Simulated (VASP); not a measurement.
Crystal: Sn2Bi2O.

```
Sn Bi O
1.0
     4.73073    0.00000    0.00000
    -2.36537    4.09693    0.00000
     0.00000    0.00000    7.56894
Sn Bi O
2 2 1
Cartesian
  0.0000 2.7313 4.8577
  2.3654 1.3656 2.7112
  0.0000 2.7313 2.0005
  2.3654 1.3656 5.5685
  0.0000 0.0000 0.0000
```

The cell was built by a generator and needn't be a form met in nature.

- Program: VASP 6.6.1
- Task: relaxation of cell and atoms
- Functional: PBE
- Potentials or basis: VASP PAW PBE potentials, release 64 (Sn_d, Bi_d, O)
- Cutoff: 520 eV
- k mesh: 4 × 4 × 2
- Occupations: gaussian, width 0.15 eV
- Spin: no spin polarisation

At the start: pressure 7.5 GPa; volume 29.34 Å³/atom.

Task: How do energy, volume and symmetry change on relaxing?

Result: Over 18 steps the energy falls by 580.3 meV/atom and the volume is 26.12 Å³/atom (-11.0 %); space group P-3m1 (No. 164, to 0.05 Å).

The path:
```
step  energy change (eV)  largest force (eV/Å)  pressure (GPa)  volume (Å³)
   1              0.0000                3.3453            7.53       146.70
   2             -0.8318                0.8921           -3.62       177.98
   3             -0.8880                1.2882           -1.90       170.39
   4             -1.1582                1.3035           -1.80       164.75
   5             -1.9438                1.2442           -1.46       148.56
   6            133.8630                1.1495           19.80       119.37
   7             -2.2997                1.0885            0.07       138.01
   8             -2.4867                0.6339            2.30       128.47
   9             -2.4935                0.5750            2.79       126.38
  10             -2.6995                0.4355           -0.48       131.94
  11             -2.7568                0.4427           -1.78       135.71
  12             -2.7990                0.7377            0.57       130.81
  13             -2.8254                0.4730           -0.42       132.42
  14             -2.8688                0.2935           -0.21       130.28
  15             -2.8810                0.0358            1.85       126.80
  16             -2.8857                0.1600            1.16       128.16
  17             -2.9013                0.0860           -0.32       131.13
  18             -2.9016                0.0487           -0.08       130.60
```

Final structure:
```yaml
crystal:
  lattice:
    - [4.49127, 0.00000, 0.00000]
    - [-2.24563, 3.88955, 0.00000]
    - [0.00000, 0.00000, 7.47637]
  atoms:
    - { symbol: Sn, position: [0.33333, 0.66667, 0.60911] }
    - { symbol: Sn, position: [0.66667, 0.33333, 0.39089] }
    - { symbol: Bi, position: [0.33333, 0.66667, 0.12622] }
    - { symbol: Bi, position: [0.66667, 0.33333, 0.87378] }
    - { symbol: O, position: [0.00000, 0.00000, 0.00000] }
```

Caveat: the k mesh is coarse (spacing up to 0.42 Å⁻¹), so the values aren't converged; the relaxation stopped at a loose force limit of 0.08 eV/Å, so its end isn't a converged minimum.

The PBE cell relaxation behind this (5 atoms in its input) took 5.5 min on one MPI rank of Intel Xeon Platinum 8488C (Sapphire Rapids). Command: `mpirun -np 1 vasp_std > vasp.out`. The host was shared with other jobs.
